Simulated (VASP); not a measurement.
VASP runs on KSb2 (space group C2/m) share one base input (LDA (Ceperley-Alder, Perdew-Zunger), plane waves, VASP's LDA PAW potentials (set 64)) and change the settings named in each case.

File POSCAR:
```
KSb2
14.261170
  0.5000000000  -0.1500732408   0.0000000000
  0.5000000000   0.1500732408   0.0000000000
 -0.0446312610   0.0000000000   0.4970554309
K Sb
2 4
direct
  0.6317400000   0.6317400000   0.6279000000
  0.3682600000   0.3682600000   0.3721000000
  0.3137900000   0.3137900000   0.8710600000
  0.6862100000   0.6862100000   0.1289400000
  0.0543000000   0.0543000000   0.1813600000
  0.9457000000   0.9457000000   0.8186400000
```

KPOINTS:
```
Regular mesh
0
Gamma
3 3 2
```

**INCAR**
```
SYSTEM = KSb2
PREC = Accurate
ENCUT = 300
EDIFF = 1E-6
NELM = 100
ALGO = Normal
LREAL = .FALSE.
LASPH = .TRUE.
ISMEAR = -1
SIGMA = 0.01
LMAXMIX = 4
LWAVE = .FALSE.
LCHARG = .FALSE.
ISIF = 2
```

POTCAR, in this order: K_sv Sb (LDA.64 set). Program: vasp_std.

```tsv
change	E(σ→0) (eV/atom)	pressure (GPa)	largest force (eV/Å)	gap on the mesh (eV)
base run	-3.8815	-1.80	0.244	0.39
GGA = PS, POTCAR K_sv Sb (PBE.64 set)	…	…	…	…
GGA_COMPAT = .FALSE., LNONCOLLINEAR = .TRUE., LSORBIT = .TRUE., MAGMOM = 0.0 0.0 0.0 0.0 0.0 0.0 0.0 0.0 0.0 0.0 0.0 0.0 0.0 0.0 0.0 0.0 0.0 0.0, program vasp_ncl	-3.9297	-1.73	0.224	0.33
KPOINTS 4×4×2 Γ-centred mesh	-3.8886	-1.91	0.205	0.12
```

Fill in the missing entries.

- GGA = PS, POTCAR K_sv Sb (PBE.64 set), E(σ→0) (eV/atom): -3.6880
- GGA = PS, POTCAR K_sv Sb (PBE.64 set), pressure (GPa): -0.71
- GGA = PS, POTCAR K_sv Sb (PBE.64 set), largest force (eV/Å): 0.184
- GGA = PS, POTCAR K_sv Sb (PBE.64 set), gap on the mesh (eV): 0.41

Energies of different potentials or functionals have different zeros. At this cut-off the stress carries a Pulay error, which pulls relaxed volumes low.

The structure comes from a computed database's KSb2 entry; how it stands against other phases isn't given here. The cell was not relaxed at this level, forces remain on its atoms, and it may have been scaled.
